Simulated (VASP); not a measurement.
# VCdNi4 (F-43m) in VASP: single point with PBEsol

Aim: the single point of VCdNi4 with PBEsol.

Everything below comes from runs of VASP 6.6.1. Logs are shortened: lines on timing, memory, paths and dates and some standing lists are left out, and cuts for length are marked.

## (1) The structure

The structure is cubic, space group F-43m (No. 216). The conventional cell has a = 6.622 Å, b = 6.622 Å, c = 6.622 Å, α = 90.00°, β = 90.00°, γ = 90.00°. Cd (site symmetry -43m) has 12 Ni at 2.75 Å and 4 V at 2.87 Å as nearest neighbours. Around Ni (site symmetry 3m) lie 6 Ni at 2.33 to 2.35 Å. Around V (site symmetry -43m) lie 12 Ni at 2.74 Å and 4 Cd at 2.87 Å.

The cell comes from a database or a generator and needn't be the stable form of this composition.

## (2) Single point, PBEsol

INCAR reads:

```
PREC = Accurate
ENCUT = 520
EDIFF = 1E-7
ISMEAR = -1
SIGMA = 0.03
LREAL = False
LASPH = True
NELM = 60
ALGO = Normal
ISIF = 2
LWAVE = False
LCHARG = False
GGA = PS
NBANDS = 42
```

KPOINTS reads:

```
Automatic mesh
0
Gamma
  8 8 8
```

POSCAR reads:

```
VCdNi4
1.0
    0.0000000000      3.3112276988      3.3112276988
    3.3112276988      0.0000000000      3.3112276988
    3.3112276988      3.3112276988      0.0000000000
Cd Ni V
1 4 1
Direct
    0.2500000000      0.2500000000      0.2500000000
    0.8745748667      0.3762754000      0.8745748667
    0.8745748667      0.8745748667      0.3762754000
    0.8745748667      0.8745748667      0.8745748667
    0.3762754000      0.8745748667      0.8745748667
    0.5000000000      0.5000000000      0.5000000000
```

Potentials or basis: VASP PAW PBE potentials, release 64 (Cd, Ni, V_sv).

On the command line:

```
$ cat potpaw_PBE.64/Cd/POTCAR potpaw_PBE.64/Ni/POTCAR potpaw_PBE.64/V_sv/POTCAR > POTCAR
$ mpirun -np 1 vasp_std > vasp.out
```

OUTCAR:

```text
PREC = Accurate
   ENCUT = 520
   EDIFF = 1E-7
   ISMEAR = -1
   LREAL = False
   LASPH = True
   NELM = 60
   ISIF = 2
   GGA = PS

 ion  position               nearest neighbor table
   1  0.250  0.250  0.250-   2 2.75   3 2.75   5 2.75   4 2.75   4 2.75   4 2.75   2 2.75   2 2.75
                             5 2.75   3 2.75   3 2.75   5 2.75   6 2.87   6 2.87   6 2.87   6 2.87
   2  0.875  0.376  0.875-   3 2.33   4 2.33   5 2.33   5 2.35   3 2.35   4 2.35   6 2.74   6 2.74
                             6 2.74   1 2.75   1 2.75   1 2.75
   3  0.875  0.875  0.376-   2 2.33   4 2.33   5 2.33   2 2.35   5 2.35   4 2.35   6 2.74   6 2.74
                             6 2.74   1 2.75   1 2.75   1 2.75
   4  0.875  0.875  0.875-   2 2.33   3 2.33   5 2.33   5 2.35   2 2.35   3 2.35   6 2.74   6 2.74
                             6 2.74   1 2.75   1 2.75   1 2.75
   5  0.376  0.875  0.875-   2 2.33   3 2.33   4 2.33   2 2.35   3 2.35   4 2.35   6 2.74   6 2.74
                             6 2.74   1 2.75   1 2.75   1 2.75
   6  0.500  0.500  0.500-   2 2.74   5 2.74   3 2.74   5 2.74   2 2.74   3 2.74   4 2.74   4 2.74
                             4 2.74   2 2.74   3 2.74   5 2.74   1 2.87   1 2.87   1 2.87   1 2.87

  LATTYP: Found a face centered cubic cell.
 ALAT       =     6.6224553976

  Lattice vectors:

 A1 = (   0.0000000000,   3.3112276988,   3.3112276988)
 A2 = (   3.3112276988,   0.0000000000,   3.3112276988)
 A3 = (   3.3112276988,   3.3112276988,   0.0000000000)

Analysis of symmetry for initial positions (statically):
=====================================================================
 Subroutine PRICEL returns:
 Original cell was already a primitive cell.

 Routine SETGRP: Setting up the symmetry group for a
 face centered cubic supercell.

 Subroutine GETGRP returns: Found 24 space group operations
 (whereof 24 operations were pure point group operations)
 out of a pool of 48 trial point group operations.

The static configuration has the point symmetry T_d .

Analysis of symmetry for dynamics (positions and initial velocities):
=====================================================================
 Subroutine PRICEL returns:
 Original cell was already a primitive cell.

 Routine SETGRP: Setting up the symmetry group for a
 face centered cubic supercell.

 Subroutine GETGRP returns: Found 24 space group operations
 (whereof 24 operations were pure point group operations)
 out of a pool of 48 trial point group operations.

The dynamic configuration has the point symmetry T_d .

 Subroutine INISYM returns: Found 24 space group operations
 (whereof 24 operations are pure point group operations),
[... 103 lines left out ...]
   NELM   =     60;   NELMIN=  2; NELMDL= -5     # of ELM steps
   EDIFF  = 0.1E-06   stopping-criterion for ELM
   LREAL  =      F    real-space projection
   EDIFFG = 0.1E-05   stopping-criterion for IOM
   NSW    =      0    number of steps for IOM
   IBRION =     -1    ionic relax: 0-MD 1-quasi-New 2-CG
   NFREE  =      0    steps in history (QN), initial steepest desc. (CG)
   ISIF   =      2    stress and relaxation
   ISYM   =      2    0-nonsym 1-usesym 2-fastsym
   POTIM  = 0.5000    time-step for ionic-motion
   TEBEG  =    0.0;   TEEND  =   0.0 temperature during run
   PSTRESS=    0.0 pullay stress
   NELECT =      65.0000    total number of electrons
   NUPDOWN=      -1.0000    fix difference up-down
   EMIN   =  10.00;   EMAX   =-10.00  energy-range for DOS
   EFERMI =   0.00;   METHOD = LEGACY
   ISMEAR =    -1;   SIGMA  =   0.03  broadening in eV -4-tet -1-fermi 0-gaus
   EFERMI_NEDOS =   21; number of points for ismear=-14 and -15
   IALGO  =     38    algorithm
   IMIX   =      4    mixing-type and parameters
     AMIX     =   0.40;   BMIX     =  1.00
     AMIX_MAG =   1.60;   BMIX_MAG =  1.00
  volume/ion in A,a.u.               =      12.10        81.67
  Fermi-wavevector in a.u.,A,eV,Ry     =   1.577782  2.981575 33.870275  2.489395
  Thomas-Fermi vector in A             =   2.678412
   LORBIT       =      0    0 simple, 1 ext, 2 COOP (PROOUT), +10 PAW based schemes
   GGA     = PS    functional components
   LHFCALC =     F    Hartree Fock is set to
   AEXX    =    0.0000 exact exchange contribution
   IVDW    =     0    specifies the selected vdW correction
   LEPSILON=     F    determine dielectric tensor
   LRPA    =     F    only Hartree local field effects (RPA)
 non-spin polarized calculation
  energy-cutoff  :      520.00
  volume of cell :       72.61
 maximum number of plane-waves:      1972
   NGX = 17   NGY = 17   NGZ = 17

 number of electron      65.0000030 magnetization

 Free energy of the ion-electron system (eV)
  ---------------------------------------------------
  ext. energy  EPLUGINS =         0.00000000
  ---------------------------------------------------
  free energy    TOTEN  =       -35.44479273 eV

  energy without entropy =      -35.42286393  energy(sigma->0) =      -35.43382833

 E-fermi :   8.6204     XC(G=0): -13.2676

 val. band max:        8.6199954796   @ k =   0.5000   0.2500   0.1250
 cond. band min:       8.6310355944   @ k =  -0.2500   0.1250   0.0000
 fundamental gap:      0.0110401148
 Fermi energy:         8.6203532613

 k-point     1 :       0.0000    0.0000    0.0000
  band No.  band energies     occupation
      1     -56.0809      2.00000
      2     -30.0057      2.00000
      3     -30.0057      2.00000
      4     -30.0057      2.00000
      5      -0.8015      2.00000
      6      -0.2597      2.00000
[... 1069 lines left out ...]
     41      15.5039      0.00000
     42      15.9224      0.00000

 [... further k-points ...]
[... 5 lines left out ...]
  --------------------------------------------------------------------------------------
  -------------------------------------------------------------------------------------
  Total        0.1716432      0.1716432      0.1716432     -0.0000000      0.0000000     -0.0000000
  in kB        3.7873898      3.7873898      3.7873898     -0.0000000      0.0000000     -0.0000000
  external PRESSURE =       3.7873898 kB  Pullay stress =       0.0000000 kB

 VOLUME and BASIS-vectors are now :
 -----------------------------------------------------------------------------
  energy-cutoff  :      520.00
  volume of cell :       72.61
      direct lattice vectors                 reciprocal lattice vectors
     0.000000000  3.311227699  3.311227699    -0.151001394  0.151001394  0.151001394
     3.311227699  0.000000000  3.311227699     0.151001394 -0.151001394  0.151001394
     3.311227699  3.311227699  0.000000000     0.151001394  0.151001394 -0.151001394

 POSITION                                       TOTAL-FORCE (eV/Angst)
 -----------------------------------------------------------------------------------
      1.65561      1.65561      1.65561         0.000000      0.000000      0.000000
      4.14185      5.79183      4.14185         0.005510     -0.005510      0.005510
      4.14185      4.14185      5.79183         0.005510      0.005510     -0.005510
      5.79183      5.79183      5.79183        -0.005510     -0.005510     -0.005510
      5.79183      4.14185      4.14185        -0.005510      0.005510      0.005510
      3.31123      3.31123      3.31123         0.000000      0.000000      0.000000
 -----------------------------------------------------------------------------------
    total drift:                               -0.000001     -0.000001     -0.000001

  FREE ENERGIE OF THE ION-ELECTRON SYSTEM (eV)
  ---------------------------------------------------
  free  energy   TOTEN  =       -35.4447927339 eV

  energy  without entropy=      -35.4228639286  energy(sigma->0) =      -35.43382833
```

OSZICAR:

```text
N       E                     dE             d eps       ncg     rms          rms(c)
DAV:   1     0.632813109152E+03    0.63281E+03   -0.31067E+04  2516   0.209E+03
DAV:   2     0.965734868661E+01   -0.62316E+03   -0.59532E+03  2436   0.486E+02
DAV:   3    -0.415866887870E+02   -0.51244E+02   -0.47969E+02  2620   0.170E+02
DAV:   4    -0.426756427213E+02   -0.10890E+01   -0.10808E+01  2834   0.266E+01
DAV:   5    -0.426945369630E+02   -0.18894E-01   -0.18888E-01  3378   0.290E+00    0.276E+01
DAV:   6    -0.403512795124E+02    0.23433E+01   -0.53007E+01  2530   0.667E+01    0.322E+01
DAV:   7    -0.441587750216E+02   -0.38075E+01   -0.40716E+01  3298   0.897E+01    0.265E+01
DAV:   8    -0.365244428131E+02    0.76343E+01   -0.12602E+01  2814   0.473E+01    0.116E+01
DAV:   9    -0.355083321656E+02    0.10161E+01   -0.18139E+00  2988   0.878E+00    0.334E+00
DAV:  10    -0.354624229416E+02    0.45909E-01   -0.34835E-01  2582   0.679E+00    0.169E+00
DAV:  11    -0.354626685856E+02   -0.24564E-03   -0.90630E-02  2842   0.352E+00    0.177E+00
DAV:  12    -0.354454676083E+02    0.17201E-01   -0.27789E-02  3028   0.176E+00    0.304E-01
DAV:  13    -0.354448378101E+02    0.62980E-03   -0.15842E-03  2642   0.358E-01    0.121E-01
DAV:  14    -0.354448120789E+02    0.25731E-04   -0.30282E-04  3216   0.117E-01    0.793E-02
DAV:  15    -0.354447958088E+02    0.16270E-04   -0.43896E-05  2520   0.654E-02    0.198E-02
DAV:  16    -0.354447930563E+02    0.27525E-05   -0.48219E-06  2666   0.172E-02    0.815E-03
DAV:  17    -0.354447927306E+02    0.32569E-06   -0.17063E-06  2920   0.947E-03    0.539E-03
DAV:  18    -0.354447927339E+02   -0.32624E-08   -0.40426E-07  2194   0.729E-03
   1 F= -.35444793E+02 E0= -.35433828E+02  d E =-.219288E-01
```

stdout:

```text
POSCAR found type information on POSCAR CdNiV
 POSCAR found :  3 types and       6 ions
 scaLAPACK will be used
 -----------------------------------------------------------------------------
|                                                                             |
|                                                                             |
|     You enforced a specific xc type in the INCAR file but a different       |
|     I HOPE YOU KNOW WHAT YOU ARE DOING!                                     |
|                                                                             |
 -----------------------------------------------------------------------------

 LDA part: xc-table for (Slater+PW92), standard interpolation
 POSCAR, INCAR and KPOINTS ok, starting setup
 FFT: planning ... GRIDC
 FFT: planning ... GRID_SOFT
 FFT: planning ... GRID
 WAVECAR not read
 entering main loop
```

Wall time 94 s (1 thread of AMD EPYC 9R45 (Zen 5), shared host); peak memory 0.22 GiB.

Results:

| Quantity | Value |
| --- | --- |
| Free energy | -35.4448 eV |
| Pressure | 0.4 GPa |
| Largest force | 0.010 eV/Å |
| Band gap on the k mesh | none (metal or under the smearing width) |

Forces on the atoms (eV/Å):
```
Cd   0.000  0.000  0.000
Ni   0.006 -0.006  0.006
Ni   0.006  0.006 -0.006
Ni  -0.006 -0.006 -0.006
Ni  -0.006  0.006  0.006
V    0.000  0.000  0.000
```

Levels at points of the mesh, in eV from the Fermi level:
```tsv
k point	band 28	band 29	band 30	band 31	band 32	band 33	band 34	band 35	band 36	band 37
(0.00, 0.00, 0.00)	-0.67	-0.67	-0.67	-0.23	-0.23	0.07	0.07	0.07	0.59	3.01
(0.50, 0.00, 0.00)	-1.19	-0.98	-0.98	-0.02	-0.01	-0.01	0.07	0.26	0.26	1.58
(0.50, 0.50, 0.00)	-1.10	-1.08	-1.08	-0.97	-0.96	0.40	0.40	0.40	0.45	1.10
```

Caveat: the PAW data sets were made with another functional, which shifts forces and pressure a little. Spin polarisation is off, so any magnetic state and its effect on volume and gap are missing.
